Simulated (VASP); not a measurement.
Level of theory: PBE GGA, VASP's PBE PAW potentials (set 64) (plane waves; VASP).

A VASP calculation is set up with these files.

**INCAR**
```
! general
SYSTEM   =  Pt(111) slab
PREC     =  Normal
ENCUT    =  400
LREAL    =  .FALSE.
LASPH    =  .TRUE.

! electronic loop
EDIFF    =  1E-5
NELM     =  100
NELMIN   =  4
ALGO     =  Normal
LMAXMIX  =  6

! smearing
ISMEAR   =  1
SIGMA    =  0.1

! functional
GGA      =  PE

! ions
IBRION   =  2
NSW      =  50
ISIF     =  2
EDIFFG   =  -0.03

! output
LWAVE    =  .TRUE.
LCHARG   =  .FALSE.

! other
LDIPOL   =  .TRUE.
IDIPOL   =  3
DIPOL    =  0.5 0.5 0.5
```

### POSCAR
```
Pt(111) slab
1.0
  2.8048974087   0.0000000000   0.0000000000
 -1.4024481984   2.4291120975   0.0000000000
  0.0000000000   0.0000000000  31.2101095630
Pt
7
Cartesian
  0.0000000000   0.0000000000   8.7344924724
  1.4024502754   0.8097032228  11.0246903121
 -0.0000010651   1.6194088747  13.3148569418
  0.0000000000   0.0000000000  15.6050547815
  1.4024502754   0.8097032228  17.8952526212
 -0.0000010651   1.6194088747  20.1854192509
  0.0000000000   0.0000000000  22.4756170906
```

File KPOINTS:
```
Automatic mesh
0
Gamma
11 11 1
0 0 0
```

POTCAR, in this order: Pt (PBE.64 set). Program: vasp_std.

Output

File OSZICAR:
```
       N       E                     dE             d eps       ncg     rms          rms(c)
DAV:   1     0.417177493089E+03    0.41718E+03   -0.29010E+04  1344   0.120E+03
DAV:   2    -0.201858548642E+02   -0.43736E+03   -0.41563E+03  1622   0.277E+02
DAV:   3    -0.429496389672E+02   -0.22764E+02   -0.21320E+02  1692   0.558E+01
DAV:   4    -0.440877319672E+02   -0.11381E+01   -0.10982E+01  1634   0.114E+01
DAV:   5    -0.441346976505E+02   -0.46966E-01   -0.44706E-01  1736   0.205E+00    0.284E+01
DAV:   6    -0.489617307280E+02   -0.48270E+01   -0.31786E+01  1596   0.356E+01    0.312E+01
DAV:   7    -0.476078258745E+02    0.13539E+01   -0.46844E+01  1784   0.478E+01    0.230E+01
DAV:   8    -0.512750511571E+02   -0.36672E+01   -0.56692E+01  1612   0.431E+01    0.264E+01
DAV:   9    -0.427523196550E+02    0.85227E+01   -0.13084E+01  1498   0.231E+01    0.103E+01
DAV:  10    -0.421288931092E+02    0.62343E+00   -0.57625E+00  1458   0.195E+01    0.925E+00
DAV:  11    -0.414488529773E+02    0.68004E+00   -0.26882E+00  1486   0.106E+01    0.371E+00
DAV:  12    -0.414451109112E+02    0.37421E-02   -0.61631E-01  1656   0.373E+00    0.318E+00
DAV:  13    -0.414721478412E+02   -0.27037E-01   -0.62828E-01  1534   0.418E+00    0.383E+00
DAV:  14    -0.414209544976E+02    0.51193E-01   -0.34254E-01  1504   0.305E+00    0.214E+00
DAV:  15    -0.414046492314E+02    0.16305E-01   -0.44061E-02  1570   0.112E+00    0.102E+00
DAV:  16    -0.414049019825E+02   -0.25275E-03   -0.70710E-03  1566   0.424E-01    0.886E-01
DAV:  17    -0.414000791651E+02    0.48228E-02   -0.14201E-02  1510   0.664E-01    0.544E-01
DAV:  18    -0.413985460433E+02    0.15331E-02   -0.67163E-03  1520   0.412E-01    0.837E-02
DAV:  19    -0.413985254717E+02    0.20572E-04   -0.32713E-04  1524   0.954E-02    0.621E-02
DAV:  20    -0.413985275540E+02   -0.20823E-05   -0.16830E-04  1534   0.882E-02    0.767E-02
DAV:  21    -0.413984882999E+02    0.39254E-04   -0.83624E-05  1124   0.523E-02    0.244E-02
DAV:  22    -0.413984953454E+02   -0.70454E-05   -0.13303E-05   800   0.169E-02
   1 F= -.41398495E+02 E0= -.41396033E+02  d E =-.413985E+02
       N       E                     dE             d eps       ncg     rms          rms(c)
DAV:   1    -0.413998080292E+02   -0.13197E-02   -0.11633E+00  1344   0.424E+00    0.228E-01
DAV:   2    -0.414120962576E+02   -0.12288E-01   -0.53091E-02  1460   0.119E+00    0.139E+00
DAV:   3    -0.414030827581E+02    0.90135E-02   -0.13890E-02  1514   0.596E-01    0.598E-01
DAV:   4    -0.414014651030E+02    0.16177E-02   -0.56582E-03  1534   0.397E-01    0.324E-01
DAV:   5    -0.414010160920E+02    0.44901E-03   -0.10242E-03  1548   0.184E-01    0.127E-01
DAV:   6    -0.414010847231E+02   -0.68631E-04   -0.53840E-04  1542   0.140E-01    0.139E-01
DAV:   7    -0.414010294577E+02    0.55265E-04   -0.30585E-04  1498   0.107E-01    0.103E-01
DAV:   8    -0.414009814422E+02    0.48016E-04   -0.23269E-04  1144   0.747E-02    0.204E-02
DAV:   9    -0.414009828849E+02   -0.14427E-05   -0.22584E-05   720   0.219E-02
   2 F= -.41400983E+02 E0= -.41398623E+02  d E =-.248754E-02
       N       E                     dE             d eps       ncg     rms          rms(c)
DAV:   1    -0.414010180167E+02   -0.36574E-04   -0.25492E-02  1344   0.627E-01    0.465E-02
DAV:   2    -0.414010611373E+02   -0.43121E-04   -0.39879E-04  1386   0.107E-01    0.365E-02
DAV:   3    -0.414012213462E+02   -0.16021E-03   -0.91253E-04  1514   0.152E-01    0.174E-01
DAV:   4    -0.414010939837E+02    0.12736E-03   -0.19473E-04   938   0.696E-02    0.915E-02
DAV:   5    -0.414010591762E+02    0.34807E-04   -0.78177E-05   994   0.507E-02    0.417E-02
DAV:   6    -0.414010576012E+02    0.15750E-05   -0.31984E-05   764   0.316E-02
   3 F= -.41401058E+02 E0= -.41398729E+02  d E =-.256226E-02
       N       E                     dE             d eps       ncg     rms          rms(c)
DAV:   1    -0.414010564102E+02    0.27660E-05   -0.17714E-03  1346   0.166E-01    0.107E-02
DAV:   2    -0.414011116115E+02   -0.55201E-04   -0.23607E-04  1084   0.757E-02    0.953E-02
DAV:   3    -0.414010661963E+02    0.45415E-04   -0.78136E-05   820   0.444E-02    0.372E-02
DAV:   4    -0.414010618539E+02    0.43425E-05   -0.17059E-05   744   0.213E-02
   4 F= -.41401062E+02 E0= -.41398740E+02  d E =-.256651E-02
       N       E                     dE             d eps       ncg     rms          rms(c)
DAV:   1    -0.414012758691E+02   -0.20967E-03   -0.11190E-01  1344   0.132E+00    0.640E-02
DAV:   2    -0.414017388571E+02   -0.46299E-03   -0.24766E-03  1480   0.262E-01    0.264E-01
DAV:   3    -0.414017735782E+02   -0.34721E-04   -0.70977E-05  1474   0.434E-02    0.267E-01
DAV:   4    -0.414014146606E+02    0.35892E-03   -0.71084E-04  1258   0.130E-01    0.108E-01
DAV:   5    -0.414014172026E+02   -0.25420E-05   -0.94361E-05  1360   0.550E-02
   5 F= -.41401417E+02 E0= -.41399098E+02  d E =-.355349E-03
       N       E                     dE             d eps       ncg     rms          rms(c)
DAV:   1    -0.414011222230E+02    0.29244E-03   -0.54612E-01  1344   0.291E+00    0.223E-01
DAV:   2    -0.414020210926E+02   -0.89887E-03   -0.71588E-03  1428   0.473E-01    0.283E-01
DAV:   3    -0.414031300959E+02   -0.11090E-02   -0.11120E-02  1700   0.501E-01    0.426E-01
DAV:   4    -0.414045380506E+02   -0.14080E-02   -0.29229E-02  1718   0.816E-01    0.750E-01
DAV:   5    -0.414019253665E+02    0.26127E-02   -0.48971E-03  1588   0.342E-01    0.247E-01
DAV:   6    -0.414015955704E+02    0.32980E-03   -0.14924E-03  1546   0.184E-01    0.258E-02
DAV:   7    -0.414015977098E+02   -0.21394E-05   -0.54249E-05  1250   0.430E-02
   6 F= -.41401598E+02 E0= -.41399327E+02  d E =-.535856E-03
       N       E                     dE             d eps       ncg     rms          rms(c)
DAV:   1    -0.414015920318E+02    0.35386E-05   -0.16190E-02  1344   0.501E-01    0.223E-02
DAV:   2    -0.414016414972E+02   -0.49465E-04   -0.28816E-04  1514   0.912E-02    0.817E-02
DAV:   3    -0.414016328348E+02    0.86624E-05   -0.92867E-06   696   0.175E-02    0.699E-02
DAV:   4    -0.414016037260E+02    0.29109E-04   -0.10489E-04   820   0.505E-02    0.143E-02
DAV:   5    -0.414016048077E+02   -0.10818E-05   -0.17597E-05   714   0.234E-02
   7 F= -.41401605E+02 E0= -.41399322E+02  d E =-.542954E-03
```

File OUTCAR:
```
------------------------ aborting loop because EDIFF is reached ----------------------------------------
  FORCE on cell =-STRESS in cart. coord.  units (eV):
  Direction    XX          YY          ZZ          XY          YZ          ZX
  --------------------------------------------------------------------------------------
  Total       -3.9244684     -3.9244674     -0.6011062     -0.0000008      0.0000000      0.0000000
  in kB      -29.5686565    -29.5686489     -4.5289966     -0.0000062      0.0000000      0.0000000
  external PRESSURE =     -21.2221006 kB  Pullay stress =       0.0000000 kB
  volume of cell :      212.65
      direct lattice vectors                 reciprocal lattice vectors
     2.804897409  0.000000000  0.000000000     0.356519278  0.205836454  0.000000000
    -1.402448198  2.429112098  0.000000000     0.000000000  0.411673056  0.000000000
     0.000000000  0.000000000 31.210109563     0.000000000  0.000000000  0.032040900
 POSITION                                       TOTAL-FORCE (eV/Angst)
 -----------------------------------------------------------------------------------
      0.00000      0.00000      8.72953        -0.000000      0.000000      0.029393
      1.40245      0.80970     11.03947         0.000000     -0.000000      0.014959
     -0.00000      1.61941     13.32137        -0.000000     -0.000000     -0.009637
      0.00000      0.00000     15.60505        -0.000000      0.000000     -0.000000
      1.40245      0.80970     17.88874        -0.000000      0.000000      0.009637
     -0.00000      1.61941     20.17064         0.000000      0.000000     -0.014959
      0.00000      0.00000     22.48058        -0.000000      0.000000     -0.029393
 -----------------------------------------------------------------------------------
    total drift:                                0.000000     -0.000000      0.000000
  FREE ENERGIE OF THE ION-ELECTRON SYSTEM (eV)
  ---------------------------------------------------
  free  energy   TOTEN  =       -41.4016048077 eV

  energy  without entropy=      -41.3947555362  energy(sigma->0) =      -41.39932172

 reached required accuracy - stopping structural energy minimisation
```
(Selected blocks of OUTCAR.)

**CONTCAR**
```
Pt(111) slab
   1.00000000000000
     2.8048974087000000    0.0000000000000000    0.0000000000000000
    -1.4024481983999999    2.4291120975000000    0.0000000000000000
     0.0000000000000000    0.0000000000000000   31.2101095629999996
  Pt
     7
Direct
     0.0000000000000000    0.0000000000000000    0.2797018904194735
     0.6666669999999968    0.3333330000000032    0.3537145507443518
     0.3333330000000032    0.6666669999999968    0.4268286079726105
     0.0000000000000000    0.0000000000000000    0.5000000000000000
     0.6666669999999968    0.3333330000000032    0.5731713920273895
     0.3333330000000032    0.6666669999999968    0.6462854492556482
     0.0000000000000000    0.0000000000000000    0.7202981095805264
```

### OUTCAR
```
 val. band max:        2.6535892291   @ k =   0.4545   0.0909   0.0000

 cond. band min:       2.6641927485   @ k =   0.3636   0.0000   0.0000


 Fermi energy:         2.6581174830

 k-point     1 :       0.0000    0.0000    0.0000
  band No.  band energies     occupation
      1      -6.9830      2.00000
      2      -6.4059      2.00000
      3      -5.6125      2.00000
      4      -4.8552      2.00000
      5      -4.3898      2.00000
      6      -4.0895      2.00000
      7      -4.0732      2.00000
      8      -1.1678      2.00000
      9      -1.1313      2.00000
     10      -0.9195      2.00000
     11      -0.9195      2.00000
     12      -0.9085      2.00000
     13      -0.8434      2.00000
     14      -0.8434      2.00000
     15      -0.7537      2.00000
     16      -0.7537      2.00000
     17      -0.6928      2.00000
     18      -0.6415      2.00000
     19      -0.6415      2.00000
     20      -0.5709      2.00000
     21      -0.5709      2.00000
     22      -0.1904      2.00000
     23      -0.1904      2.00000
     24      -0.1898      2.00000
     25      -0.1898      2.00000
     26      -0.0974      2.00000
     27       1.0418      2.00000
     28       1.0785      2.00000
     29       1.0785      2.00000
     30       1.0968      2.00000
     31       1.0968      2.00000
     32       1.3083      2.00000
     33       1.3083      2.00000
     34       1.6501      2.00000
     35       1.6501      2.00000
     36       2.1096      2.00000
     37       2.1096      2.00000
     38       2.5099      2.05685
     39       2.5099      2.05685
     40       2.6858      0.55117
     41       2.6858      0.55115
     42       2.8103     -0.05330

 k-point     2 :       0.0909    0.0000    0.0000
  band No.  band energies     occupation
      1      -6.7018      2.00000
      2      -6.1316      2.00000
      3      -5.3431      2.00000
      4      -4.5823      2.00000
      5      -4.1264      2.00000
      6      -3.8222      2.00000
...
```

Unless said otherwise, spin-orbit coupling is left out, though it shifts the bands of the heavy elements here.

The cell is a thin slab with vacuum, built from Pt (fcc): (111) face. VASP warned that the highest band is occupied, so more bands are needed.
